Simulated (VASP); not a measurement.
# CeO2 (Cerianite): cell size and functional

Aim: relax CeO2 (Cerianite) at several levels of theory and compare the cells. The starting structure is a measured crystal structure from the Crystallography Open Database. The first relaxation on each setting starts from this cell expanded by 3 % in volume.

Main program and level: VASP 6.6.1; Kohn-Sham DFT with plane waves and PAW; PBEsol, LDA, PBE, PBEsol + D3(BJ), r2SCAN, PBEsol+U (Ce f 6 eV) and LDA+U (Ce f 6 eV).

## (1) Set-up

The structure is cubic, space group Fm-3m (No. 225). The conventional cell has a = 5.411 Å, b = 5.411 Å, c = 5.411 Å, α = 90.00°, β = 90.00°, γ = 90.00°. Nearest to Ce lie 8 O at 2.34 Å. Nearest to O lie 4 Ce at 2.34 Å. Farther neighbours and most contacts between anions are not listed.

Coordinates:

```xyz
6
Lattice="0.0000 2.7055 2.7055 2.7055 0.0000 2.7055 5.4110 5.4110 0.0000" Properties=species:S:1:pos:R:3 pbc="T T T"
Ce    0.0000    0.0000    0.0000
Ce    2.7055    2.7055    0.0000
O     4.0582    4.0582    4.0582
O     6.7637    6.7637    4.0582
O     1.3527    1.3527    1.3527
O     4.0582    4.0582    1.3527
```

## (2) Relaxation with PBEsol

PBEsol restores the gradient expansion of exchange and is tuned for the cells of solids. This run starts from the cell of an earlier relaxation, which isn't shown; the restart sets up the plane waves anew.

File INCAR:

```
SYSTEM = CeO2
PREC = Accurate
ENCUT = 520
EDIFF = 1E-06
NELM = 150
ISMEAR = 0
SIGMA = 0.03
LREAL = .FALSE.
ALGO = Normal
GGA = PS
NBANDS = 33
ISPIN = 2
MAGMOM = 1 -1 0 0 0 0
LASPH = .TRUE.
LMAXMIX = 6
AMIX = 0.2
BMIX = 1E-04
AMIX_MAG = 0.8
BMIX_MAG = 1E-04
LORBIT = 11
LWAVE = .FALSE.
LCHARG = .FALSE.
KPAR = 8
IBRION = 2
NSW = 50
ISIF = 3
EDIFFG = -0.006
```

File POSCAR:

```
CeO2
1.0
    0.0000000000      2.6994029462      2.6994029462
    2.6994029462      0.0000000000      2.6994029462
    5.3988045598      5.3988045598      0.0000013327
Ce O
2 4
Direct
    0.0000000000      0.0000000000      0.0000000000
    0.0000000000      0.0000000000      0.5000000000
    0.7499999882      0.7499999882      0.3750000177
    0.7499999882      0.7499999882      0.8750000177
    0.2500000118      0.2500000118      0.1249999823
    0.2500000118      0.2500000118      0.6249999823
```

File KPOINTS:

```
Automatic mesh
0
Gamma
8 8 8
0 0 0
```

PAW data sets: Ce and O (PBE family, release 64).

On the command line:

```console
$ mpirun -np 8 vasp_std
```

What it wrote:

```text
[banner, memory and clock lines left out]
running    8 mpi-ranks, on    1 nodes
 distrk:  each k-point on    1 cores,    8 groups
 distr:  one band on    1 cores,    1 groups

 POSCAR found type information on POSCAR CeO
 POSCAR found :  2 types and       6 ions
|                                                                             |
|           W    W    AA    RRRRR   N    N  II  N    N   GGGG   !!!           |
|           W    W   A  A   R    R  NN   N  II  NN   N  G    G  !!!           |
|           W    W  A    A  R    R  N N  N  II  N N  N  G       !!!           |
|           W WW W  AAAAAA  RRRRR   N  N N  II  N  N N  G  GGG   !            |
|           WW  WW  A    A  R   R   N   NN  II  N   NN  G    G                |
|           W    W  A    A  R    R  N    N  II  N    N   GGGG   !!!           |
|                                                                             |
|     For optimal performance we recommend to set                             |
|       NCORE = 2 up to number-of-cores-per-socket                            |
|     NCORE specifies how many cores store one orbital (NPAR=cpu/NCORE).      |
|     This setting can greatly improve the performance of VASP for DFT.       |
|     The default, NCORE=1 might be grossly inefficient on modern             |
|     multi-core architectures or massively parallel machines. Do your        |
|     Unfortunately you need to use the default for GW and RPA                |
|     calculations (for HF NCORE is supported but not extensively tested      |
|     yet).                                                                   |
|                                                                             |

|                                                                             |
|               ----> ADVICE to this user running VASP <----                  |
|                                                                             |
|     You enforced a specific xc type in the INCAR file but a different       |
|     [... a line on the potential file left out ...]
|     I HOPE YOU KNOW WHAT YOU ARE DOING!                                     |
|                                                                             |

 LDA part: xc-table for (Slater+PW92), standard interpolation
 POSCAR, INCAR and KPOINTS ok, starting setup
 FFT: planning ... GRIDC
 FFT: planning ... GRID_SOFT
 FFT: planning ... GRID
 WAVECAR not read
 entering main loop
       N       E                     dE             d eps       ncg     rms          rms(c)
DAV:   1     0.559284515168E+03    0.55928E+03   -0.21133E+04  8692   0.193E+03
DAV:   2     0.101763035511E+03   -0.45752E+03   -0.39666E+03  9399   0.367E+02
DAV:   3    -0.493652109268E+02   -0.15113E+03   -0.14515E+03 11198   0.188E+02
DAV:   4    -0.642570631373E+02   -0.14892E+02   -0.14737E+02 14289   0.598E+01
DAV:   5    -0.650622949942E+02   -0.80523E+00   -0.80437E+00 14390   0.154E+01    0.461E+01
DAV:   6    -0.552040589809E+02    0.98582E+01   -0.30237E+01 12174   0.328E+01    0.313E+01
DAV:   7    -0.559108040894E+02   -0.70675E+00   -0.16582E+01 15064   0.242E+01    0.140E+01
DAV:   8    -0.596421470099E+02   -0.37313E+01   -0.73691E+01 12924   0.729E+01    0.283E+01
DAV:   9    -0.574911303278E+02    0.21510E+01   -0.32698E+00 12591   0.131E+01    0.140E+01
DAV:  10    -0.551631027308E+02    0.23280E+01   -0.84830E+00 11808   0.185E+01    0.389E+00
DAV:  11    -0.551693511769E+02   -0.62484E-02   -0.40947E-01 13132   0.386E+00    0.311E+00
DAV:  12    -0.550993785210E+02    0.69973E-01   -0.89005E-01 12278   0.661E+00    0.165E+00
DAV:  13    -0.550983266342E+02    0.10519E-02   -0.33012E-01 13950   0.399E+00    0.131E+00
DAV:  14    -0.550910036807E+02    0.73230E-02   -0.13827E-01 12022   0.270E+00    0.770E-01
DAV:  15    -0.550896462309E+02    0.13574E-02   -0.10982E-02 16022   0.640E-01    0.303E-01
DAV:  16    -0.550893794855E+02    0.26675E-03   -0.12876E-02 12856   0.723E-01    0.282E-01
DAV:  17    -0.550895286770E+02   -0.14919E-03   -0.50722E-04 12027   0.136E-01    0.301E-01
DAV:  18    -0.550891488947E+02    0.37978E-03   -0.10275E-03 12024   0.236E-01    0.134E-01
DAV:  19    -0.550891178260E+02    0.31069E-04   -0.76349E-05 14168   0.569E-02    0.951E-02
DAV:  20    -0.550890801971E+02    0.37629E-04   -0.14057E-04 11381   0.891E-02    0.260E-02
DAV:  21    -0.550890779237E+02    0.22735E-05   -0.42570E-05 14903   0.428E-02    0.676E-03
DAV:  22    -0.550890797109E+02   -0.17873E-05   -0.34453E-06 10519   0.129E-02    0.101E-02
DAV:  23    -0.550890790261E+02    0.68481E-06   -0.60504E-06  8970   0.181E-02
   1 F= -.55089079E+02 E0= -.55089079E+02  d E =-.550891E+02  mag=     0.0000
 curvature:   0.00 expect dE= 0.000E+00 dE for cont linesearch  0.000E+00
 trial: gam= 0.00000 g(F)=  0.271E-10 g(S)=  0.116E-03 ort = 0.000E+00 (trialstep = 0.100E+01)
 search vector abs. value=  0.116E-03
 bond charge predicted
       N       E                     dE             d eps       ncg     rms          rms(c)
DAV:   1    -0.550900642744E+02   -0.98456E-03   -0.26451E-02  9073   0.120E+00    0.552E-01
DAV:   2    -0.550894478481E+02    0.61643E-03   -0.36830E-03 13204   0.497E-01    0.229E-01
DAV:   3    -0.550891449185E+02    0.30293E-03   -0.14952E-03 12056   0.203E-01    0.174E-01
DAV:   4    -0.550890314402E+02    0.11348E-03   -0.72958E-04 11589   0.204E-01    0.169E-02
DAV:   5    -0.550890324049E+02   -0.96471E-06   -0.63367E-05 14856   0.353E-02    0.149E-02
DAV:   6    -0.550890351734E+02   -0.27685E-05   -0.17279E-05 14595   0.183E-02    0.113E-02
DAV:   7    -0.550890380613E+02   -0.28878E-05   -0.18103E-05 15177   0.216E-02    0.449E-03
DAV:   8    -0.550890385296E+02   -0.46835E-06   -0.11385E-06  6880   0.570E-03
   2 F= -.55089039E+02 E0= -.55089039E+02  d E =0.404965E-04  mag=     0.0000
 trial-energy change:    0.000040  1 .order    0.000041   -0.000116    0.000199
 step:   0.3688(harm=  0.3688)  dis= 0.00000  next Energy=   -55.089100 (dE=-0.214E-04)
 bond charge predicted
       N       E                     dE             d eps       ncg     rms          rms(c)
DAV:   1    -0.550895004006E+02   -0.46234E-03   -0.10452E-02  9009   0.753E-01    0.349E-01
DAV:   2    -0.550892610795E+02    0.23932E-03   -0.14889E-03 13104   0.314E-01    0.146E-01
DAV:   3    -0.550891420256E+02    0.11905E-03   -0.62327E-04 12270   0.131E-01    0.112E-01
DAV:   4    -0.550890968001E+02    0.45225E-04   -0.29695E-04 11389   0.130E-01    0.988E-03
DAV:   5    -0.550890965546E+02    0.24546E-06   -0.24031E-05 14601   0.217E-02    0.947E-03
DAV:   6    -0.550890967621E+02   -0.20750E-06   -0.65033E-06 10687   0.110E-02
   3 F= -.55089097E+02 E0= -.55089097E+02  d E =-.177360E-04  mag=    -0.0000
 curvature:  -0.18 expect dE=-0.380E-05 dE for cont linesearch -0.380E-05
 trial: gam=-0.24385 g(F)=  0.736E-13 g(S)=  0.206E-04 ort = 0.489E-04 (trialstep = 0.874E+00)
 search vector abs. value=  0.366E-05
 reached required accuracy - stopping structural energy minimisation
```

It took 2.5 min on 8 MPI ranks of Intel Xeon Platinum 8375C at 2.90GHz (Ice Lake), shared host; peak memory 3.9 GiB; 20 min of CPU time.

The logs omit lines about the potential files and the build; timing stands in the text.

OUTCAR, selected parts (step 2):

```text
ion  position               nearest neighbor table
   1  0.000  0.000  0.000-   3 2.34   6 2.34   4 2.34   4 2.34   5 2.34   5 2.34   5 2.34   4 2.34

  LATTYP: Found a trigonal (rhomboedric) cell.
 ALAT       =     6.6121576522
 COS(alpha) =     0.8333332236

 Subroutine GETGRP returns: Found 12 space group operations
 (whereof 12 operations were pure point group operations)

The static configuration has the point symmetry D_3d.

 Found     65 irreducible k-points:

   k-points           NKPTS =     65   k-points in BZ     NKDIM =     65   number of bands    NBANDS=     33

   dimension x,y,z NGX =    28 NGY =   28 NGZ =   60
   dimension x,y,z NGXF=    56 NGYF=   56 NGZF=  120

   ENCUT  =  520.0 eV  38.22 Ry    6.18 a.u.   7.10  7.10 14.20*2*pi/ulx,y,z

   NELECT =      48.0000    total number of electrons

 k-points in reciprocal lattice and weights: Automatic mesh
   0.00000000  0.00000000  0.00000000       0.002
   0.12500000  0.00000000 -0.00000000       0.012
   0.25000000  0.00000000 -0.00000000       0.012
   0.37500000  0.00000000  0.00000000       0.012
   0.50000000  0.00000000 -0.00000000       0.006
   0.12500000  0.12500000  0.00000000       0.012
   0.25000000  0.12500000  0.00000000       0.023
   0.37500000  0.12500000  0.00000000       0.023
   0.50000000  0.12500000  0.00000000       0.023
[...]
0.00000000  0.00000000  0.50000000       0.002
   0.50000000  0.00000000  0.50000000       0.006

 average (electrostatic) potential at core
       1 -76.9207       2 -76.9207       3 -67.9431       4 -67.9431       5 -67.9431
       6 -67.9431

 E-fermi :   5.5105

 spin component 1
 k-point     1 :       0.0000    0.0000    0.0000
  band No.  band energies     occupation
    ...
     20       4.4709      1.00000
     21       4.4709      1.00000
     22       4.6452      1.00000
     23       4.6452      1.00000
     24       4.6452      1.00000
     25       7.2641      0.00000
     26       7.4582      0.00000
     27       7.4582      0.00000
     28       7.5971      0.00000
     29       7.5971      0.00000
    ...

 k-point     2 :       0.1250    0.0000   -0.0000
  band No.  band energies     occupation
    ...
     20       4.4994      1.00000
     21       4.5038      1.00000
     22       4.5862      1.00000
     23       4.5862      1.00000
     24       4.8349      1.00000
     25       7.3017      0.00000
     26       7.4458      0.00000
     27       7.5026      0.00000
     28       7.5807      0.00000
     29       7.5807      0.00000
    ...

 k-point     3 :       0.2500    0.0000   -0.0000
  band No.  band energies     occupation
    ...
     20       4.2443      1.00000
     21       4.4798      1.00000
     22       4.4798      1.00000
     23       4.5688      1.00000
     24       4.9828      1.00000
     25       7.3758      0.00000
     26       7.4111      0.00000
     27       7.5292      0.00000
     28       7.5292      0.00000
     29       7.5702      0.00000
    ...

 k-point     4 :       0.3750    0.0000    0.0000
  band No.  band energies     occupation
    ...
     20       4.4507      1.00000
     21       4.4507      1.00000
     22       4.4685      1.00000
     23       4.5663      1.00000
     24       4.7691      1.00000
     25       7.3511      0.00000
     26       7.4137      0.00000
     27       7.4359      0.00000
     28       7.4577      0.00000
     29       7.4764      0.00000
    ...

 k-point     5 :       0.5000    0.0000   -0.0000
  band No.  band energies     occupation
    ...
     20       4.4585      1.00000
     21       4.4586      1.00000
     22       4.4709      1.00000
     23       4.4709      1.00000
     24       4.6414      1.00000
     25       7.2641      0.00000
     26       7.2941      0.00000
     27       7.4172      0.00000
     28       7.4172      0.00000
     29       7.4582      0.00000
    ...

 k-point     6 :       0.1250    0.1250    0.0000
  band No.  band energies     occupation
    ...
     20       4.0337      1.00000
     21       4.2359      1.00000
     22       4.7705      1.00000
     23       4.7705      1.00000
     24       4.9864      1.00000
     25       7.3420      0.00000
     26       7.4849      0.00000
     27       7.4933      0.00000
     28       7.5414      0.00000
     29       7.6072      0.00000
    ...

  Total       -0.0292314     -0.0292314     -0.0292314      0.0000342     -0.0000342     -0.0000342
  in kB       -0.5956137     -0.5956137     -0.5956137      0.0006963     -0.0006963     -0.0006963
  external PRESSURE =      -0.5956137 kB  Pullay stress =       0.0000000 kB

  energy-cutoff  :      520.00
  volume of cell :       78.63
      direct lattice vectors                 reciprocal lattice vectors
    -0.000000000  2.698847305  2.698847305    -0.185264257  0.185264301  0.185264257
     2.698847305 -0.000000000  2.698847305     0.185264301 -0.185264257  0.185264257
     5.397695918  5.397695918 -0.000001308     0.092632106  0.092632106 -0.092632106

 POSITION                                       TOTAL-FORCE (eV/Angst)
 -----------------------------------------------------------------------------------
      0.00000     -0.00000      0.00000        -0.000000     -0.000000      0.000000
      2.69885      2.69885     -0.00000        -0.000000      0.000000      0.000000
      4.04827      4.04827      4.04827        -0.000000     -0.000000      0.000000
      6.74712      6.74712      4.04827        -0.000000     -0.000000      0.000000
      1.34942      1.34942      1.34942         0.000000      0.000000     -0.000000
      4.04827      4.04827      1.34942         0.000000      0.000000     -0.000000
 -----------------------------------------------------------------------------------
    total drift:                                0.000000      0.000000     -0.000000

  FREE ENERGIE OF THE ION-ELECTRON SYSTEM (eV)
  ---------------------------------------------------
  free  energy   TOTEN  =       -55.0890967621 eV

  energy  without entropy=      -55.0890967621  energy(sigma->0) =      -55.08909676

 reached required accuracy - stopping structural energy minimisation

 total charge
# of ion       s       p       d       f       tot
--------------------------------------------------
    1        2.014   5.793   0.918   0.964   9.690
    2        2.014   5.793   0.918   0.964   9.690
    3        1.572   3.426   0.000   0.000   4.998
    4        1.572   3.426   0.000   0.000   4.998
    5        1.572   3.426   0.000   0.000   4.998
    6        1.572   3.426   0.000   0.000   4.998
--------------------------------------------------
tot         10.317  25.289   1.836   1.929  39.372

 magnetization (x)
# of ion       s       p       d       f       tot
--------------------------------------------------
    1       -0.000   0.000  -0.000   0.000  -0.000
    2        0.000  -0.000   0.000  -0.000   0.000
    3       -0.000   0.000   0.000   0.000   0.000
    4        0.000  -0.000   0.000   0.000  -0.000
    5        0.000  -0.000   0.000   0.000  -0.000
    6       -0.000   0.000   0.000   0.000   0.000
--------------------------------------------------
tot          0.000   0.000   0.000   0.000   0.000

[... 1 further part left out ...]
```

CONTCAR:

```
CeO2
   1.00000000000000
    -0.0000000000000051    2.6988473047452501    2.6988473047452604
     2.6988473047452501   -0.0000000000000051    2.6988473047452604
     5.3976959177983188    5.3976959177983188   -0.0000013082078494
  Ce              O
     2     4
Direct
     0.0000000000000000    0.0000000000000000    0.0000000000000000
     0.0000000000000000    0.0000000000000000    0.5000000000000000
     0.7500000107365421    0.7500000107365421    0.3749999838951940
     0.7500000107365421    0.7500000107365421    0.8749999838951941
     0.2499999892634579    0.2499999892634579    0.1250000161048060
     0.2499999892634579    0.2499999892634579    0.6250000161048059
```

The moments of the start collapse, so the state is non-magnetic; other starts or orders were not tried. The PAW data sets were made with PBE, which is usual practice but a small mismatch for other functionals. The run keeps the 12 symmetry operations of its start, so it cannot find a distortion of lower symmetry.

With PBEsol the relaxed cell holds 13.105 Å³ an atom, -0.74 % against the measured cell, with a = 5.398 Å. Pressures at 0.985 and 1.015 times this volume, from two more relaxations that aren't shown, give a bulk modulus of 190.4 GPa.

(Continued in part 2 of 3.)

[Lines on the potential files, build, host, timing and source positions are cut from VASP's logs without a mark.]

[Logs are printed without paths, hosts, clocks, repeated set-up lines and the standing remarks that a program may print on its own settings, such as how far it seeks lower states.]

[Hosts, paths, dates, database ids (printed as entryN), source tags and the programs' standing remarks are cut or masked in the printed files.]
